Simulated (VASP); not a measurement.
Method: PBE GGA with D4 dispersion, VASP's PBE PAW potentials (set 64) (plane waves; VASP).

Input for VASP

### KPOINTS
```
k-points along high-symmetry lines
10
Line-mode
Reciprocal
  0.000000   0.000000   0.000000 ! GAMMA
  0.000000   0.500000   0.000000 ! M

  0.000000   0.500000   0.000000 ! M
 -0.333333   0.666667   0.000000 ! K

 -0.333333   0.666667   0.000000 ! K
  0.000000   0.000000   0.000000 ! GAMMA

  0.000000   0.000000   0.000000 ! GAMMA
  0.000000   0.000000   0.500000 ! A

  0.000000   0.000000   0.500000 ! A
  0.000000   0.500000   0.500000 ! L

  0.000000   0.500000   0.500000 ! L
 -0.333333   0.666667   0.500000 ! H

 -0.333333   0.666667   0.500000 ! H
  0.000000   0.000000   0.500000 ! A

  0.000000   0.500000   0.500000 ! L
  0.000000   0.500000   0.000000 ! M

 -0.333333   0.666667   0.500000 ! H
 -0.333333   0.666667   0.000000 ! K
```

**INCAR**
```
! general
SYSTEM  =  AlB2
PREC    =  Accurate
ENCUT   =  520   ! plane-wave cut-off (eV)
LREAL   =  .FALSE.
LASPH   =  .TRUE.   ! aspherical one-centre terms
ICHARG  =  11

! electronic loop
EDIFF   =  1E-7   ! SCF stop (eV)
NELM    =  100   ! most electronic steps
ALGO    =  Normal   ! blocked Davidson

! smearing
ISMEAR  =  0   ! Gaussian
SIGMA   =  0.05   ! width (eV)

! functional
GGA     =  PE   ! PBE
IVDW    =  13   ! D4

! output
LWAVE   =  .FALSE.
LCHARG  =  .FALSE.
LORBIT  =  11
```

**POSCAR**
```
AlB2
1
    1.4897913078    -2.5803937864     0.0000000000
    1.4897913078     2.5803937864    -0.0000000000
    0.0000000000    -0.0000000000     3.2393890220
Al B
1 2
Direct
  1.0000000000   1.0000000000   0.0000000000
  0.3333330000   0.6666670000   0.5000000000
  0.6666670000   0.3333330000   0.5000000000
```

POTCAR, in this order: Al B (PBE.64 set). Program: vasp_std. Read from the step before: CHGCAR.

The resulting files:

### OSZICAR
```
       N       E                     dE             d eps       ncg     rms          rms(c)
DAV:   1     0.713612593828E+01    0.71361E+01   -0.38613E+03  1472   0.873E+02
DAV:   2    -0.157600076754E+02   -0.22896E+02   -0.22058E+02  2064   0.119E+02
DAV:   3    -0.160657846092E+02   -0.30578E+00   -0.28538E+00  1880   0.151E+01
DAV:   4    -0.160666674356E+02   -0.88283E-03   -0.88281E-03  2168   0.778E-01
DAV:   5    -0.160666698877E+02   -0.24521E-05   -0.24539E-05  1984   0.282E-02
DAV:   6    -0.160666699051E+02   -0.17371E-07   -0.16154E-07  2240   0.201E-03
   1 F= -.17085056E+02 E0= -.17084472E+02  d E =-.116741E-02
```

File OUTCAR:
```
 val. band max:        9.8902734137   @ k =  -0.3333   0.6667   0.3333

 cond. band min:       9.9381109640   @ k =   0.0000   0.5000   0.1111



 k-point     1 :       0.0000    0.0000    0.0000
  band No.  band energies     occupation
      1      -5.6626      2.00000
      2       5.0847      2.00000
      3       8.7281      2.00000
      4       8.7281      2.00000
      5       9.7584      2.00000
      6      13.7878      0.00000
      7      13.7879      0.00000
      8      17.5007      0.00000

 k-point     2 :       0.0000    0.0556    0.0000
  band No.  band energies     occupation
      1      -5.6039      2.00000
      2       5.1445      2.00000
      3       8.3802      2.00000
      4       8.5404      2.00000
      5       9.8034      1.99975
      6      13.7611      0.00000
      7      14.0904      0.00000
      8      17.5961      0.00000

 k-point     3 :       0.0000    0.1111    0.0000
  band No.  band energies     occupation
      1      -5.4281      2.00000
      2       5.3237      2.00000
      3       7.4816      2.00000
      4       8.0843      2.00000
      5       9.9498      0.63155
      6      13.6289      0.00000
      7      14.8879      0.00000
      8      17.8396      0.00000

 k-point     4 :       0.0000    0.1667    0.0000
  band No.  band energies     occupation
      1      -5.1357      2.00000
      2       5.6211      2.00000
      3       6.2928      2.00000
      4       7.5323      2.00000
      5      10.1973      0.00000
      6      13.3833      0.00000
      7      15.9968      0.00000
      8      17.9503      0.00000

 k-point     5 :       0.0000    0.2222    0.0000
  band No.  band energies     occupation
      1      -4.7278      2.00000
      2       4.9925      2.00000
      3       6.0342      2.00000
      4       6.9917      2.00000
      5      10.5344      0.00000
      6      13.0968      0.00000
      7      16.7260      0.00000
      8      17.2841      0.00000
...
```

The density is held fixed in this step, so its total energy and stress have no physical meaning.

The compound is AlB2 in the AlB2 type structure. It was relaxed first. The electron count is odd and the run is not spin-polarised, which forces a metal.
